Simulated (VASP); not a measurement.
Computed with LDA (Ceperley-Alder, Perdew-Zunger), VASP's LDA PAW potentials (set 64) (plane waves; VASP).

VASP input:

File KPOINTS:
```
Automatic mesh
0
Gamma
8 8 8
0 0 0
```

**POSCAR**
```
ZnSe
1
    0.0000000000     2.8046845215     2.8046845215
    2.8046845215     0.0000000000     2.8046845215
    2.8046845215     2.8046845215     0.0000000000
Zn Se
1 1
Direct
  0.0000000000   0.0000000000   0.0000000000
  0.2500000000   0.2500000000   0.2500000000
```

### INCAR
```
ALGO = Normal
EDIFF = 1E-8
ENCUT = 400
ISMEAR = 0
LASPH = T
LCHARG = F
LEPSILON = T
LMAXMIX = 4
LREAL = F
LWAVE = F
NELM = 100
PREC = Accurate
SIGMA = 0.01
SYSTEM = ZnSe
```

POTCAR, in this order: Zn Se (LDA.64 set). Program: vasp_std.

Output of the run:

File OUTCAR:
```


 HEAD OF MICROSCOPIC STATIC DIELECTRIC TENSOR (INDEPENDENT PARTICLE, excluding Hartree and local field effects)
 ------------------------------------------------------
           8.784196     0.000000    -0.000000
           0.000000     8.784196     0.000000
          -0.000000    -0.000000     8.784196
 ------------------------------------------------------

 MACROSCOPIC STATIC DIELECTRIC TENSOR (including local field effects in DFT)
 ------------------------------------------------------
           8.268494    -0.000000    -0.000000
          -0.000000     8.268494    -0.000000
          -0.000000     0.000000     8.268494
 ------------------------------------------------------

 PIEZOELECTRIC TENSOR (including local field effects)  for field in x, y, z        (e  Angst)
          XX          YY          ZZ          XY          YZ          ZX
  --------------------------------------------------------------------------------
  x     0.00000    -0.00000     0.00000     0.00000    -1.96610    -0.00000
  y     0.00000     0.00000     0.00000     0.00000    -0.00000    -1.96610
  z     0.00000     0.00000     0.00000    -1.96610     0.00000     0.00000

 PIEZOELECTRIC TENSOR (including local field effects)  for field in x, y, z        (C/m^2)
          XX          YY          ZZ          XY          YZ          ZX
  --------------------------------------------------------------------------------
  x     0.00000    -0.00000     0.00000     0.00000    -0.71389    -0.00000
  y     0.00000     0.00000     0.00000     0.00000    -0.00000    -0.71389
  z     0.00000     0.00000     0.00000    -0.71389     0.00000     0.00000

 BORN EFFECTIVE CHARGES (including local field effects) (in |e|, cummulative output)
 ---------------------------------------------------------------------------------
 ion    1
    1     2.04281    -0.00000    -0.00000
    2     0.00000     2.04281     0.00000
    3     0.00000     0.00000     2.04281
 ion    2
    1    -2.04281     0.00000     0.00000
    2     0.00000    -2.04281     0.00000
    3     0.00000     0.00000    -2.04281
```
(Selected blocks of OUTCAR.)

OUTCAR:
```
 val. band max:        1.7850031828   @ k =   0.0000   0.0000   0.0000

 cond. band min:       2.9794287761   @ k =   0.0000   0.0000   0.0000


 Fermi energy:         1.8816012804

 k-point     1 :       0.0000    0.0000    0.0000
  band No.  band energies     occupation
      1     -11.7087      2.00000
      2      -5.0063      2.00000
      3      -5.0063      2.00000
      4      -5.0063      2.00000
      5      -4.6185      2.00000
      6      -4.6185      2.00000
      7       1.7850      2.00000
      8       1.7850      2.00000
      9       1.7850      2.00000
     10       2.9794      0.00000
     11       7.4760      0.00000
     12       7.4760      0.00000
     13       7.4760      0.00000

 k-point     2 :       0.1250    0.0000    0.0000
  band No.  band energies     occupation
      1     -11.6013      2.00000
      2      -5.0010      2.00000
      3      -4.9896      2.00000
      4      -4.9896      2.00000
      5      -4.6201      2.00000
      6      -4.6201      2.00000
      7       0.3895      2.00000
      8       1.6218      2.00000
      9       1.6218      2.00000
     10       4.0058      0.00000
     11       7.4194      0.00000
     12       7.7418      0.00000
     13       7.7418      0.00000

 k-point     3 :       0.2500    0.0000    0.0000
  band No.  band energies     occupation
      1     -11.3212      2.00000
      2      -4.9529      2.00000
      3      -4.9529      2.00000
      4      -4.9481      2.00000
      5      -4.6186      2.00000
      6      -4.6186      2.00000
      7      -1.4097      2.00000
      8       1.2762      2.00000
      9       1.2762      2.00000
     10       4.4426      0.00000
     11       8.1312      0.00000
     12       8.1312      0.00000
     13       8.2858      0.00000

 k-point     4 :       0.3750    0.0000    0.0000
  band No.  band energies     occupation
      1     -11.0047      2.00000
      2      -4.9239      2.00000
      3      -4.9239      2.00000
...
```

The dielectric response may not be converged in the k-mesh; for small gaps it tends to come out too large.

The compound is ZnSe in the zinc blende structure. This cell is one point of a volume scan, at 1.02 of the reference volume.
